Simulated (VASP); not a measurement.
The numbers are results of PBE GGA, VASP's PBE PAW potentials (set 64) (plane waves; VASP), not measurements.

Input for VASP

### KPOINTS
```
Automatic mesh
0
Gamma
10 10 4
0 0 0
```

**INCAR**
```
SYSTEM  =  BN
PREC  =  Accurate; ENCUT  =  600; LREAL  =  .FALSE.
LASPH  =  .TRUE.
EDIFF  =  1E-7; NELM  =  100; ALGO  =  Normal
ISMEAR  =  0; SIGMA  =  0.05
GGA  =  PE
ISIF  =  2
LWAVE  =  .FALSE.; LCHARG  =  .FALSE.
```

File POSCAR:
```
BN
2.5128760
  0.4999999925  -0.8660255471   0.0000000000
  0.4999999925   0.8660255471   0.0000000000
  0.0000000000   0.0000000000   3.0436557709
B N
2 2
Cart
  0.4999999925   0.2886757597   0.7609139427
  0.4999999925  -0.2886757597   2.2827418282
  0.4999999925  -0.2886757597   0.7509651828
  0.4999999925   0.2886757597   2.2827418282
```

POTCAR, in this order: B N (PBE.64 set). Program: vasp_std.

The run wrote:

**OSZICAR**
```
       N       E                     dE             d eps       ncg     rms          rms(c)
DAV:   1     0.818853432461E+02    0.81885E+02   -0.88815E+03  1200   0.136E+03
DAV:   2    -0.327668467046E+02   -0.11465E+03   -0.10433E+03  1812   0.288E+02
DAV:   3    -0.387745597356E+02   -0.60077E+01   -0.59663E+01  1520   0.708E+01
DAV:   4    -0.388530222942E+02   -0.78463E-01   -0.78401E-01  1500   0.853E+00
DAV:   5    -0.388544318561E+02   -0.14096E-02   -0.14089E-02  1552   0.116E+00    0.112E+01
DAV:   6    -0.356015316245E+02    0.32529E+01   -0.82319E+00  1420   0.247E+01    0.499E+00
DAV:   7    -0.353006392332E+02    0.30089E+00   -0.49816E-01  1516   0.651E+00    0.312E+00
DAV:   8    -0.352066424971E+02    0.93997E-01   -0.35601E-01  1524   0.452E+00    0.477E-01
DAV:   9    -0.352028718172E+02    0.37707E-02   -0.16652E-02  1420   0.118E+00    0.189E-01
DAV:  10    -0.352044037359E+02   -0.15319E-02   -0.16890E-03  1420   0.361E-01    0.452E-02
DAV:  11    -0.352045904410E+02   -0.18671E-03   -0.23523E-04  1448   0.151E-01    0.274E-02
DAV:  12    -0.352045939923E+02   -0.35513E-05   -0.57964E-05  1424   0.680E-02    0.490E-03
DAV:  13    -0.352045943754E+02   -0.38308E-06   -0.26150E-06  1520   0.145E-02    0.130E-03
DAV:  14    -0.352045945498E+02   -0.17437E-06   -0.25382E-07  1392   0.470E-03    0.436E-04
DAV:  15    -0.352045945527E+02   -0.29806E-08   -0.10177E-08  1068   0.103E-03
   1 F= -.35204595E+02 E0= -.35204595E+02  d E =-.340428E-11
```

### OUTCAR
```
------------------------ aborting loop because EDIFF is reached ----------------------------------------
  FORCE on cell =-STRESS in cart. coord.  units (eV):
  Direction    XX          YY          ZZ          XY          YZ          ZX
  --------------------------------------------------------------------------------------
  Total       -0.0769479     -0.0769479      0.0396094      0.0000000      0.0000000     -0.0000000
  in kB       -2.9475957     -2.9475968      1.5172926      0.0000000      0.0000000     -0.0000000
  external PRESSURE =      -1.4592999 kB  Pullay stress =       0.0000000 kB
  volume of cell :       41.83
      direct lattice vectors                 reciprocal lattice vectors
     1.256437981 -2.176214813  0.000000000     0.397950402 -0.229756730  0.000000000
     1.256437981  2.176214813  0.000000000     0.397950402  0.229756730  0.000000000
     0.000000000  0.000000000  7.648329539     0.000000000  0.000000000  0.130747504
 POSITION                                       TOTAL-FORCE (eV/Angst)
 -----------------------------------------------------------------------------------
      1.25644      0.72541      1.91208         0.000000     -0.000000     -0.344885
      1.25644     -0.72541      5.73625         0.000000      0.000000      0.013216
      1.25644     -0.72541      1.88708        -0.000000     -0.000000      0.347114
      1.25644      0.72541      5.73625        -0.000000      0.000000     -0.015445
 -----------------------------------------------------------------------------------
    total drift:                               -0.000000     -0.000000      0.000012
  FREE ENERGIE OF THE ION-ELECTRON SYSTEM (eV)
  ---------------------------------------------------
  free  energy   TOTEN  =       -35.2045945527 eV

  energy  without entropy=      -35.2045945527  energy(sigma->0) =      -35.20459455
```
(Selected blocks of OUTCAR.)

Without a dispersion term in the relaxation, distances and binding between the weakly bound layers, chains or molecules are unreliable, and so is what depends on them.

The compound is BN in the hex structure. This cell was strained or had an atom moved on purpose.
